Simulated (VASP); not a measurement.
# GW on GaP

Wanted: how far GW moves the Kohn-Sham levels of GaP. The cell is of the zinc-blende type, one of the forms listed for this formula, which need not be the common one. The start is a cell from a database of measured crystal structures.

Calculated with VASP 6.6.1; PBE; plane waves and PAW (Ga_d_GW, P_GW), in the first sound run; inputs show where later runs differ.

**1. The starting structure**

It takes space group F-43m (No. 216, cubic). The conventional cell has a = 5.451 Å, b = 5.451 Å, c = 5.451 Å, α = 90.00°, β = 90.00°, γ = 90.00°. Nearest to Ga lie 4 P at 2.36 Å. P has 4 Ga at 2.36 Å nearest. Farther neighbours are not listed.

**2. Empty bands**

ALGO = Exact makes the empty bands from the converged ground state in one step. LOPTICS writes the k-derivatives of the orbitals (WAVEDER), which give the long-wavelength limit of the screening.

INCAR

```
SYSTEM = GaP
PREC = Accurate
ENCUT = 430
ISMEAR = 0
SIGMA = 0.01
LREAL = .FALSE.
GGA = PE
NBANDS = 96
ALGO = Exact
NELM = 1
LWAVE = .TRUE.
LCHARG = .FALSE.
LOPTICS = .TRUE.
NEDOS = 1000
CSHIFT = 0.1
```

POSCAR

```
GaP
1.0
    0.0000000000      2.7252500000      2.7252500000
    2.7252500000      0.0000000000      2.7252500000
    2.7252500000      2.7252500000      0.0000000000
Ga P
1 1
Direct
    0.0000000000      0.0000000000      0.0000000000
    0.2500000000      0.2500000000      0.2500000000
```

KPOINTS

```
Automatic mesh
0
Gamma
6 6 6
0 0 0
```

PAW data sets: Ga_d_GW and P_GW (PBE family, release 64).

Run with:

```bash
$ mpirun -np 8 vasp_std
```

Output:

```text
[banner, memory and clock lines left out]
running    8 mpi-ranks, on    1 nodes
 distrk:  each k-point on    8 cores,    1 groups
 distr:  one band on    1 cores,    8 groups

 POSCAR found type information on POSCAR GaP
 POSCAR found :  2 types and       2 ions
|                                                                             |
|           W    W    AA    RRRRR   N    N  II  N    N   GGGG   !!!           |
|           W    W   A  A   R    R  NN   N  II  NN   N  G    G  !!!           |
|           W    W  A    A  R    R  N N  N  II  N N  N  G       !!!           |
|           W WW W  AAAAAA  RRRRR   N  N N  II  N  N N  G  GGG   !            |
|           WW  WW  A    A  R   R   N   NN  II  N   NN  G    G                |
|           W    W  A    A  R    R  N    N  II  N    N   GGGG   !!!           |
|                                                                             |
|     For optimal performance we recommend to set                             |
|       NCORE = 2 up to number-of-cores-per-socket                            |
|     NCORE specifies how many cores store one orbital (NPAR=cpu/NCORE).      |
|     This setting can greatly improve the performance of VASP for DFT.       |
|     The default, NCORE=1 might be grossly inefficient on modern             |
|     multi-core architectures or massively parallel machines. Do your        |
|     Unfortunately you need to use the default for GW and RPA                |
|     calculations (for HF NCORE is supported but not extensively tested      |
|     yet).                                                                   |
|                                                                             |

 LDA part: xc-table for (Slater+PW92), standard interpolation
 found WAVECAR, reading the header
  number of bands has changed, file:    15 present:    96
  trying to continue reading WAVECAR, but it might fail
 POSCAR, INCAR and KPOINTS ok, starting setup
 FFT: planning ... GRIDC
 FFT: planning ... GRID_SOFT
 FFT: planning ... GRID
 reading WAVECAR
 random initialization beyond band           15
 the WAVECAR file was read successfully
 initial charge from wavefunction
 entering main loop
       N       E                     dE             d eps       ncg     rms          rms(c)
DIA:   1    -0.908161938755E+01   -0.90816E+01    0.00000E+00     0   0.000E+00
   1 F= -.90816194E+01 E0= -.90816194E+01  d E =-.965551E-13
 writing wavefunctions
 optical routines
 imaginary and real dielectric function
 recalculating local potential from charge density
 direction            1
 direction            2
 direction            3
```

Elapsed: 4.6 s, on 8 MPI ranks of Intel Xeon 6975P-C (Granite Rapids), shared host; peak memory 1.2 GiB.

Lines that name or quote the potential files are left out of all logs, and their timing lines are given in words.

OUTCAR, selected parts (step 2):

```text
ion  position               nearest neighbor table
   1  0.000  0.000  0.000-   2 2.36   2 2.36   2 2.36   2 2.36
   2  0.250  0.250  0.250-   1 2.36   1 2.36   1 2.36   1 2.36

  LATTYP: Found a face centered cubic cell.
 ALAT       =     5.4505000000

 Subroutine GETGRP returns: Found 24 space group operations
 (whereof 24 operations were pure point group operations)

The static configuration has the point symmetry T_d .

 Found     16 irreducible k-points:

   k-points           NKPTS =     16   k-points in BZ     NKDIM =     16   number of bands    NBANDS=     96

   dimension x,y,z NGX =    28 NGY =   28 NGZ =   28
   dimension x,y,z NGXF=    56 NGYF=   56 NGZF=   56

   ENCUT  =  430.0 eV  31.60 Ry    5.62 a.u.   6.52  6.52  6.52*2*pi/ulx,y,z

   NELECT =      18.0000    total number of electrons

 k-points in reciprocal lattice and weights: Automatic mesh
   0.00000000  0.00000000  0.00000000       0.005
   0.16666667  0.00000000  0.00000000       0.037
   0.33333333  0.00000000  0.00000000       0.037
   0.50000000  0.00000000  0.00000000       0.019
   0.16666667  0.16666667  0.00000000       0.028
   0.33333333  0.16666667  0.00000000       0.111
   0.50000000  0.16666667  0.00000000       0.111
  -0.33333333  0.16666667  0.00000000       0.111
  -0.16666667  0.16666667  0.00000000       0.056
[...]
-0.33333333  0.33333333  0.16666667       0.111
  -0.33333333  0.50000000  0.16666667       0.056

 average (electrostatic) potential at core
       1 -65.6673       2 -74.8219

 E-fermi :   4.4103

 k-point     1 :       0.0000    0.0000    0.0000
  band No.  band energies     occupation
    ...
      5     -10.0904      2.00000
      6      -8.1293      2.00000
      7       4.3650      2.00000
      8       4.3650      2.00000
      9       4.3650      2.00000
     10       6.1861      0.00000
     11       8.2449      0.00000
     12       8.2449      0.00000
     13       8.2449      0.00000
     14      13.1806      0.00000
    ...

 k-point     2 :       0.1667    0.0000    0.0000
  band No.  band energies     occupation
    ...
      5     -10.0901      2.00000
      6      -7.7733      2.00000
      7       1.9759      2.00000
      8       3.9940      2.00000
      9       3.9940      2.00000
     10       6.7746      0.00000
     11       8.7936      0.00000
     12       8.7936      0.00000
     13       9.3895      0.00000
     14      13.2909      0.00000
    ...

 k-point     3 :       0.3333    0.0000    0.0000
  band No.  band energies     occupation
    ...
      5     -10.0867      2.00000
      6      -6.8267      2.00000
      7      -0.8448      2.00000
      8       3.4580      2.00000
      9       3.4580      2.00000
     10       6.2599      0.00000
     11       9.1700      0.00000
     12       9.1700      0.00000
     13      11.9614      0.00000
     14      13.9680      0.00000
    ...

  Total        0.6261627      0.6261627      0.6261627      0.0000000      0.0000000     -0.0000000
  in kB       24.7827046     24.7827046     24.7827046      0.0000000      0.0000000     -0.0000000
  external PRESSURE =      24.7827046 kB  Pullay stress =       0.0000000 kB

  energy-cutoff  :      430.00
  volume of cell :       40.48
      direct lattice vectors                 reciprocal lattice vectors
     0.000000000  2.725250000  2.725250000    -0.183469406  0.183469406  0.183469406
     2.725250000  0.000000000  2.725250000     0.183469406 -0.183469406  0.183469406
     2.725250000  2.725250000  0.000000000     0.183469406  0.183469406 -0.183469406

 POSITION                                       TOTAL-FORCE (eV/Angst)
 -----------------------------------------------------------------------------------
      0.00000      0.00000      0.00000         0.000000      0.000000      0.000000
      1.36262      1.36262      1.36262        -0.000000     -0.000000     -0.000000
 -----------------------------------------------------------------------------------
    total drift:                                0.000011      0.000011      0.000011

  FREE ENERGIE OF THE ION-ELECTRON SYSTEM (eV)
  ---------------------------------------------------
  free  energy   TOTEN  =        -9.0816193876 eV

  energy  without entropy=       -9.0816193876  energy(sigma->0) =       -9.08161939

 plasma frequency squared (from intraband transitions) (eV^2)
  --------------------------------------------------------------------------------------
       0.000       0.000      -0.000
      -0.000       0.000       0.000
      -0.000       0.000       0.000

[... 3 further parts left out ...]
```

The gap is read on the k-mesh alone, so it is an upper bound where the band edges lie off the mesh, and a coarse mesh can show a gap where there is none.

Numbers from this step:

```yaml
gap_on_the_k_mesh: 1.647 eV
least_direct_gap_on_the_k_mesh: 1.821 eV
```

WAVECAR now holds 96 bands for 18 electrons. Its independent-particle dielectric tensor has xx, yy, zz = 13.3, 13.3, 13.3 on this mesh. It isn't tested for convergence in mesh or bands and lacks local fields, and at a small direct gap a coarse mesh makes it too large, which overscreens the GW step.

**3. G0W0, ENCUTGW 100, bands in the sums 96**

This step: G0W0 on PBE; plane waves and PAW (Ga_d_GW, P_GW) (VASP 6.6.1).

G0W0 keeps orbitals and screening fixed and shifts each of the lowest NBANDSGW levels once.

INCAR

```
SYSTEM = GaP
PREC = Accurate
ENCUT = 430
ISMEAR = 0
SIGMA = 0.01
LREAL = .FALSE.
GGA = PE
NBANDS = 96
ALGO = EVGW0
NELMGW = 1
ENCUTGW = 100
NOMEGA = 48
PRECFOCK = Fast
NBANDSGW = 24
LWAVE = .FALSE.
LCHARG = .FALSE.
```

POSCAR is that of step 2.

KPOINTS is that of step 2.

Run with:

```bash
$ mpirun -np 8 vasp_std
```

Output:

```text
[banner, memory and clock lines left out]
running    8 mpi-ranks, on    1 nodes
 distrk:  each k-point on    8 cores,    1 groups
 distr:  one band on    1 cores,    8 groups

 POSCAR found type information on POSCAR GaP
 POSCAR found :  2 types and       2 ions
 [... a notice as in an earlier step ...]

|                                                                             |
|           W    W    AA    RRRRR   N    N  II  N    N   GGGG   !!!           |
|           W    W   A  A   R    R  NN   N  II  NN   N  G    G  !!!           |
|           W    W  A    A  R    R  N N  N  II  N N  N  G       !!!           |
|           W WW W  AAAAAA  RRRRR   N  N N  II  N  N N  G  GGG   !            |
|           WW  WW  A    A  R   R   N   NN  II  N   NN  G    G                |
|           W    W  A    A  R    R  N    N  II  N    N   GGGG   !!!           |
|                                                                             |
|     The default for ENCUTGWSOFT is different in this version of VASP.       |
|     please manually set ENCUTGWSOFT =100 in the INCAR file.                 |
|                                                                             |

 LDA part: xc-table for (Slater+PW92), standard interpolation
 found WAVECAR, reading the header
 POSCAR, INCAR and KPOINTS ok, starting setup
 FFT: planning ... GRIDC
 FFT: planning ... GRID_SOFT
 FFT: planning ... GRID
 reading WAVECAR
 the WAVECAR file was read successfully
 initial charge from wavefunction
 available memory per node:     26.50 GB, setting MAXMEM to     27133

 The Fermi energy was updated, please check that it is located mid-gap
 values below the HOMO (VB) or above the LUMO (CB) will cause erroneous energies
 E-fermi :   5.1885

 calculate exact exchange contribution
 the WAVEDER file was read successfully
energies w=
    0.000    0.000    0.590    0.000    1.177    0.000    1.760    0.000
    2.336    0.000    2.904    0.000    3.462    0.000    4.010    0.000
    4.549    0.000    5.077    0.000    5.596    0.000    6.107    0.000
    6.610    0.000    7.107    0.000    7.600    0.000    8.090    0.000
    8.579    0.000    9.069    0.000    9.562    0.000   10.061    0.000
   10.568    0.000   11.085    0.000   11.616    0.000   12.165    0.000
   12.734    0.000   13.329    0.000   13.954    0.000   14.615    0.000
   15.319    0.000   16.076    0.000   16.894    0.000   17.786    0.000
   18.767    0.000   19.857    0.000   21.081    0.000   22.470    0.000
   24.065    0.000   25.925    0.000   28.127    0.000   30.782    0.000
   34.050    0.000   38.179    0.000   43.560    0.000   50.865    0.000
   61.333    0.000   77.550    0.000  105.944    0.000  168.162    0.000
 responsefunction array rank=      96
 LDA part: xc-table for (Slater+PW92), standard interpolation

 min. memory requirement per mpi rank    181.0 MB, per node   1447.8 MB

 allocating   6 responsefunctions rank=    96
 shmem allocating  48 responsefunctions rank=    96
 response function shared by NCSHMEM nodes    1
 Doing            6  frequencies on each core in blocks of           48
NQ=   1    0.0000    0.0000    0.0000,
|.........|.........|.........|.........|.........|.........|.........|.........
 performed        411000 updates of chi_q(r,r)
 total number of BLAS operations         26.11 Gflops
NQ=   2    0.1667    0.0000    0.0000,
|.........|.........|.........|.........|.........|.........|.........|.........
 performed       1136000 updates of chi_q(r,r)
 total number of BLAS operations         78.48 Gflops
NQ=   3    0.3333    0.0000    0.0000,
|.........|.........|.........|.........|.........|.........|.........|.........
 performed       1861000 updates of chi_q(r,r)
 total number of BLAS operations        127.59 Gflops
NQ=   4    0.5000    0.0000    0.0000,
|.........|.........|.........|.........|.........|.........|.........|.........
 performed       2475000 updates of chi_q(r,r)
 total number of BLAS operations        167.42 Gflops
NQ=   5    0.1667    0.1667    0.0000,
|.........|.........|.........|.........|.........|.........|.........|.........
 performed       3200000 updates of chi_q(r,r)
 total number of BLAS operations        209.35 Gflops
NQ=   6    0.3333    0.1667    0.0000,
|.........|.........|.........|.........|.........|.........|.........|.........
 performed       4321000 updates of chi_q(r,r)
 total number of BLAS operations        280.42 Gflops
NQ=   7    0.5000    0.1667    0.0000,
|.........|.........|.........|.........|.........|.........|.........|.........
 performed       5442000 updates of chi_q(r,r)
 total number of BLAS operations        358.03 Gflops
NQ=   8   -0.3333    0.1667    0.0000,
|.........|.........|.........|.........|.........|.........|.........|.........
 performed       6563000 updates of chi_q(r,r)
 total number of BLAS operations        430.71 Gflops
NQ=   9   -0.1667    0.1667    0.0000,
|.........|.........|.........|.........|.........|.........|.........|.........
 performed       7537000 updates of chi_q(r,r)
 total number of BLAS operations        495.25 Gflops
NQ=  10    0.3333    0.3333    0.0000,
|.........|.........|.........|.........|.........|.........|.........|.........
 performed       8262000 updates of chi_q(r,r)
 total number of BLAS operations        540.18 Gflops
NQ=  11    0.5000    0.3333    0.0000,
|.........|.........|.........|.........|.........|.........|.........|.........
 performed       9383000 updates of chi_q(r,r)
 total number of BLAS operations        621.16 Gflops
NQ=  12   -0.3333    0.3333    0.0000,
|.........|.........|.........|.........|.........|.........|.........|.........
 performed      10357000 updates of chi_q(r,r)
 total number of BLAS operations        685.70 Gflops
NQ=  13    0.5000    0.5000    0.0000,
|.........|.........|.........|.........|.........|.........|.........|.........
 performed      10907000 updates of chi_q(r,r)
 total number of BLAS operations        722.95 Gflops
NQ=  14    0.5000    0.3333    0.1667,
|.........|.........|.........|.........|.........|.........|.........|.........
 performed      12166000 updates of chi_q(r,r)
 total number of BLAS operations        806.42 Gflops
NQ=  15   -0.3333    0.3333    0.1667,
|.........|.........|.........|.........|.........|.........|.........|.........
 performed      13352000 updates of chi_q(r,r)
 total number of BLAS operations        890.26 Gflops
NQ=  16   -0.3333    0.5000    0.1667,
|.........|.........|.........|.........|.........|.........|.........|.........
 performed      14330000 updates of chi_q(r,r)
 total number of BLAS operations        956.54 Gflops
 resolving degeneracies of screened two electron integrals

 calculate QP shifts <psi_nk| G(iteration)W_0 |psi_nk>: iteration 1
 entering main loop
```

Run time: 67 s. Hardware: 8 MPI ranks; peak memory 1.9 GiB.

OUTCAR, selected parts (step 3):

```text
The static configuration has the point symmetry T_d .

 Found     16 irreducible k-points:

   k-points           NKPTS =     16   k-points in BZ     NKDIM =    216   number of bands    NBANDS=     96

   NELECT =      18.0000    total number of electrons

 E-fermi :   5.1885

 QP shifts <psi_nk| G(iteration)W_0 |psi_nk>: iteration 1
 for sc-GW calculations column KS-energies equals QP-energies in previous step
 and V_xc(KS)=  KS-energies - (<T + V_ion + V_H > + <T+V_H+V_ion>^1  + <V_x>^1)
 k-point   1 :       0.0000    0.0000    0.0000
  band No.  KS-energies  QP-energies   sigma(KS)   V_xc(KS)     V^pw_x(r,r')   Z            occupation Imag(sigma)
    ...
      6      -8.1293      -8.5134     -11.9662     -11.3657     -18.6847       0.6396       2.0000       1.0455
      7       4.3650       3.9348     -13.1747     -12.6105     -14.3547       0.7626       2.0000       0.0527
      8       4.3650       3.9348     -13.1747     -12.6105     -14.3547       0.7626       2.0000       0.0527
      9       4.3650       3.9348     -13.1747     -12.6105     -14.3547       0.7626       2.0000       0.0527
     10       6.1861       6.6764     -10.9919     -11.6286      -7.1651       0.7701       0.0000      -0.0662
     11       8.2449       8.5418     -10.1013     -10.4894      -5.9230       0.7649       0.0000      -0.0851
     12       8.2449       8.5418     -10.1013     -10.4894      -5.9230       0.7649       0.0000      -0.0851
     13       8.2449       8.5418     -10.1013     -10.4894      -5.9230       0.7649       0.0000      -0.0851
    ...

 k-point   2 :       0.1667    0.0000    0.0000
  band No.  KS-energies  QP-energies   sigma(KS)   V_xc(KS)     V^pw_x(r,r')   Z            occupation Imag(sigma)
    ...
      6      -7.7733      -8.1921     -12.1984     -11.5539     -18.8044       0.6498       2.0000       1.0083
      7       1.9759       1.5209     -12.5163     -11.9046     -14.3439       0.7440       2.0000       0.0795
      8       3.9940       3.5463     -12.9596     -12.3719     -14.2198       0.7618       2.0000       0.0549
      9       3.9940       3.5463     -12.9596     -12.3719     -14.2198       0.7618       2.0000       0.0549
     10       6.7746       7.1829     -10.6046     -11.1354      -6.7128       0.7694       0.0000      -0.0711
     11       8.7936       9.1044     -10.2605     -10.6697      -5.9183       0.7594       0.0000      -0.0948
     12       8.7936       9.1044     -10.2605     -10.6697      -5.9183       0.7594       0.0000      -0.0948
     13       9.3895       9.6984     -10.5987     -11.0088      -6.1464       0.7532       0.0000      -0.1066
    ...

 k-point   3 :       0.3333    0.0000    0.0000
  band No.  KS-energies  QP-energies   sigma(KS)   V_xc(KS)     V^pw_x(r,r')   Z            occupation Imag(sigma)
    ...
      6      -6.8267      -7.2902     -12.6777     -11.9842     -18.9774       0.6683       2.0000       0.9050
      7      -0.8448      -1.3645     -12.0098     -11.2800     -15.1885       0.7120       2.0000       0.2066
      8       3.4580       2.9794     -12.7760     -12.1442     -14.2290       0.7575       2.0000       0.0603
      9       3.4580       2.9794     -12.7760     -12.1442     -14.2290       0.7575       2.0000       0.0603
     10       6.2599       6.6151     -10.3976     -10.8563      -6.6479       0.7742       0.0000      -0.0683
     11       9.1700       9.4521     -10.0631     -10.4352      -5.5964       0.7582       0.0000      -0.1041
     12       9.1700       9.4521     -10.0631     -10.4352      -5.5964       0.7582       0.0000      -0.1041
     13      11.9614      12.1858     -10.1159     -10.4200      -4.7456       0.7377       0.0000      -0.2279
    ...

[... 7 parts as in an earlier step ...]

[... 5 further parts left out ...]
```

Numbers from this step:

* quasiparticle gap on the mesh: 2.085 eV
* smallest direct quasiparticle gap on the mesh: 2.742 eV
* gap of the starting orbitals on the mesh: 1.647 eV

GW takes the gap from 1.647 to 2.085 eV. Spin-orbit coupling is left out. The value holds for 96 bands, ENCUTGW = 100 eV and this mesh, and isn't shown to be converged in them.

(Continued in part 2 of 3.)

[Lines on the potential files, build, host, timing and source positions are cut from VASP's logs without a mark.]

[Logs are printed without paths, hosts, clocks, repeated set-up lines and the standing remarks that a program may print on its own settings, such as how far it seeks lower states.]

[Hosts, paths, dates, database ids (printed as entryN), source tags and the programs' standing remarks are cut or masked in the printed files.]

[Pressures printed for these runs are not shown converged in the cutoff: they can be off by several GPa and have the wrong sign.]

[In band tables of VASP the shares of atoms and orbitals are scaled to a sum of 1 inside the atoms' spheres.]
